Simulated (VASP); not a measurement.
Computed with MS2 meta-GGA, VASP's PBE PAW potentials (set 64) (plane waves; VASP 6.6.1).

The input files of a VASP run:

KPOINTS:
```
K-points
0
gamma
 9 9 9
```

INCAR:
```
SYSTEM=Mg2Sn
PREC=Accurate; ENCUT=520; LREAL=.FALSE.
LASPH=.TRUE.
EDIFF=1E-7; NELM=100; ALGO=Normal
LMAXMIX=4; LMIXTAU=.TRUE.
ISMEAR=-5
METAGGA=MS2
ISIF=2
LWAVE=.FALSE.; LCHARG=.FALSE.; LORBIT=11
NEDOS=601
LEFG=.TRUE.
```

File POSCAR:
```
Mg2Sn
1
    0.0000000000     3.3722823577     3.3722823577
    3.3722823577     0.0000000000     3.3722823577
    3.3722823577     3.3722823577     0.0000000000
Mg Sn
2 1
Direct
  0.2500000000   0.2500000000   0.2500000000
  0.7500000000   0.7500000000   0.7500000000
  0.0000000000   0.0000000000   0.0000000000
```

File KPOINTS_OPT:
```
k-points along high-symmetry lines
10
Line-mode
Reciprocal
  0.000000   0.000000   0.000000 ! GAMMA
  0.500000   0.000000   0.500000 ! X

  0.500000   0.000000   0.500000 ! X
  0.625000   0.250000   0.625000 ! U

  0.375000   0.375000   0.750000 ! K
  0.000000   0.000000   0.000000 ! GAMMA

  0.000000   0.000000   0.000000 ! GAMMA
  0.500000   0.500000   0.500000 ! L

  0.500000   0.500000   0.500000 ! L
  0.500000   0.250000   0.750000 ! W

  0.500000   0.250000   0.750000 ! W
  0.500000   0.000000   0.500000 ! X
```

POTCAR, in this order: Mg Sn_d (PBE.64 set). Program: vasp_std.

Output of the run:

**OSZICAR**
```
       N       E                     dE             d eps       ncg     rms          rms(c)
DAV:   1     0.755948127567E+02    0.75595E+02   -0.80201E+03   925   0.135E+03
DAV:   2    -0.141167893519E+02   -0.89712E+02   -0.88089E+02   940   0.304E+02
DAV:   3    -0.206234301555E+02   -0.65066E+01   -0.64512E+01  1178   0.811E+01
DAV:   4    -0.207852179691E+02   -0.16179E+00   -0.16175E+00  1089   0.141E+01
DAV:   5    -0.207916312573E+02   -0.64133E-02   -0.64132E-02  1210   0.257E+00    0.702E+00
DAV:   6    -0.110645663350E+02    0.97271E+01   -0.86033E+00   910   0.464E+01    0.343E+00
DAV:   7    -0.119367308328E+02   -0.87216E+00   -0.38243E+00   910   0.298E+01    0.193E+00
DAV:   8    -0.110362029307E+02    0.90053E+00   -0.16200E+00   910   0.126E+01    0.108E+00
DAV:   9    -0.110474128189E+02   -0.11210E-01   -0.40245E-02  1085   0.213E+00    0.411E-01
DAV:  10    -0.110485639290E+02   -0.11511E-02   -0.14599E-02  1085   0.223E+00    0.348E-01
DAV:  11    -0.110466183887E+02    0.19455E-02   -0.14393E-02   955   0.188E+00    0.113E-01
DAV:  12    -0.110473364078E+02   -0.71802E-03   -0.20468E-03  1025   0.720E-01    0.545E-02
DAV:  13    -0.110479167216E+02   -0.58031E-03   -0.91118E-04   930   0.405E-01    0.222E-02
DAV:  14    -0.110478563147E+02    0.60407E-04   -0.23183E-05  1160   0.523E-02    0.287E-02
DAV:  15    -0.110479132752E+02   -0.56960E-04   -0.68412E-06   950   0.321E-02    0.283E-02
DAV:  16    -0.110481464927E+02   -0.23322E-03   -0.24300E-04   920   0.182E-01    0.177E-02
DAV:  17    -0.110484803516E+02   -0.33386E-03   -0.94824E-04   930   0.347E-01    0.300E-02
DAV:  18    -0.110485147149E+02   -0.34363E-04   -0.29667E-05  1100   0.812E-02    0.294E-02
DAV:  19    -0.110485157807E+02   -0.10658E-05   -0.16454E-05   935   0.469E-02    0.317E-02
DAV:  20    -0.110485212593E+02   -0.54786E-05   -0.42911E-06   920   0.291E-02    0.240E-02
DAV:  21    -0.110485180071E+02    0.32522E-05   -0.26087E-06   920   0.175E-02    0.242E-02
DAV:  22    -0.110485193546E+02   -0.13475E-05   -0.47542E-07  1145   0.112E-02    0.208E-02
DAV:  23    -0.110485158223E+02    0.35323E-05   -0.49017E-07   920   0.107E-02    0.175E-02
DAV:  24    -0.110485150109E+02    0.81142E-06   -0.11269E-07   664   0.415E-03    0.149E-02
DAV:  25    -0.110484999455E+02    0.15065E-04   -0.15993E-07   746   0.651E-03    0.548E-03
DAV:  26    -0.110484984092E+02    0.15363E-05   -0.11848E-07   640   0.454E-03    0.163E-03
DAV:  27    -0.110484956456E+02    0.27637E-05   -0.19156E-08   470   0.200E-03    0.605E-04
DAV:  28    -0.110484957715E+02   -0.12591E-06   -0.16254E-08   470   0.155E-03    0.215E-04
DAV:  29    -0.110484952380E+02    0.53349E-06   -0.28866E-09   470   0.746E-04    0.210E-05
DAV:  30    -0.110484952667E+02   -0.28771E-07   -0.11439E-09   470   0.450E-04
   1 F= -.11048495E+02 E0= -.11048495E+02  d E =0.000000E+00
       N       E                     dE             ncg
       N       E                     dE             ncg
```

**OUTCAR**
```
------------------------ aborting loop because EDIFF is reached ----------------------------------------
  FORCE on cell =-STRESS in cart. coord.  units (eV):
  Direction    XX          YY          ZZ          XY          YZ          ZX
  --------------------------------------------------------------------------------------
  Total        0.0121504      0.0121504      0.0121504      0.0000000     -0.0000000      0.0000000
  in kB        0.2538043      0.2538043      0.2538043      0.0000000     -0.0000000      0.0000000
  external PRESSURE =       0.2538043 kB  Pullay stress =       0.0000000 kB
  volume of cell :       76.70
      direct lattice vectors                 reciprocal lattice vectors
     0.000000000  3.372282358  3.372282358    -0.148267537  0.148267537  0.148267537
     3.372282358  0.000000000  3.372282358     0.148267537 -0.148267537  0.148267537
     3.372282358  3.372282358  0.000000000     0.148267537  0.148267537 -0.148267537
 POSITION                                       TOTAL-FORCE (eV/Angst)
 -----------------------------------------------------------------------------------
      1.68614      1.68614      1.68614         0.000000      0.000000     -0.000000
      5.05842      5.05842      5.05842        -0.000000     -0.000000     -0.000000
      0.00000      0.00000      0.00000         0.000000     -0.000000      0.000000
 -----------------------------------------------------------------------------------
    total drift:                               -0.000000      0.000000      0.000000
  FREE ENERGIE OF THE ION-ELECTRON SYSTEM (eV)
  ---------------------------------------------------
  free  energy   TOTEN  =       -11.0484952667 eV

  energy  without entropy=      -11.0484952667  energy(sigma->0) =      -11.04849527

 total charge

# of ion       s       p       d       tot
------------------------------------------
    1        0.183   0.130   0.018   0.331
    2        0.183   0.130   0.018   0.331
    3        1.187   1.612   9.934  12.733
--------------------------------------------------
tot          1.554   1.871   9.970  13.395

 Electric field gradients after diagonalization (V/A^2)
 (convention: |V_zz| > |V_xx| > |V_yy|)
----------------------------------------------------------------------
 ion       V_xx      V_yy      V_zz     asymmetry (V_yy - V_xx)/ V_zz
----------------------------------------------------------------------
   1      -0.000    -0.000     0.000       0.000
   2      -0.000    -0.000     0.000       0.000
   3      -0.002    -0.002     0.004       0.000
```
(Selected blocks of OUTCAR.)

For a metal the tetrahedron method with Blöchl corrections gives inexact stress and forces.

The compound is Mg2Sn in the antifluorite structure. It was relaxed first.
